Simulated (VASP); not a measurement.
The system is IrC.

```
Ir C
1.0
     0.00000    2.55545    2.55545
     2.55545    0.00000    2.55545
     2.55545    2.55545    0.00000
Ir C
1 1
Direct
  0.00000 0.00000 0.00000
  0.75000 0.75000 0.75000
```

The cell was built by a generator and needn't be a form met in nature.

The cell isn't the ideal one: species swapped into the SiGe type (F-43m, No. 216).

```yaml
Program: VASP 6.6.1
Task: relaxation of cell and atoms
Functional: PBE
Potentials_or_basis: VASP PAW PBE potentials, release 64 (Ir, C)
Cutoff: 600 eV
k_mesh: 6 × 6 × 6
Occupations: gaussian, width 0.1 eV
Spin: no spin polarisation
```

At the start: pressure -40.6 GPa; volume 16.69 Å³/atom.

Problem. Where does the relaxation end?

Solution. Over 5 steps the energy falls by 724.5 meV/atom and the volume is 12.40 Å³/atom (-25.7 %); space group F-43m (No. 216, to 0.05 Å).

The path:
| step | energy change (eV) | largest force (eV/Å) | pressure (GPa) | volume (Å³) |
| --- | --- | --- | --- | --- |
| 1 | 0.0000 | 0.0000 | -40.60 | 33.38 |
| 2 | 3.0035 | 0.0000 | 252.45 | 16.83 |
| 3 | -1.4275 | 0.0000 | -8.28 | 25.62 |
| 4 | -1.4452 | 0.0000 | -3.61 | 25.15 |
| 5 | -1.4491 | 0.0000 | 0.10 | 24.81 |

Final structure:
```yaml
crystal:
  lattice:
    - [0.00000, 2.31475, 2.31475]
    - [2.31475, 0.00000, 2.31475]
    - [2.31475, 2.31475, 0.00000]
  atoms:
    - { symbol: Ir, position: [0.00000, 0.00000, 0.00000] }
    - { symbol: C, position: [0.75000, 0.75000, 0.75000] }
```

Caveat: the volume moved by over 15 % at a fixed basis, so the end points are rough.

Run time: the PBE cell relaxation behind this (2 atoms in its input) needed 22 s on one MPI rank of Intel Xeon 6975P-C (Granite Rapids). Command: `mpirun -np 1 vasp_std > vasp.out`. The host was shared with other jobs.
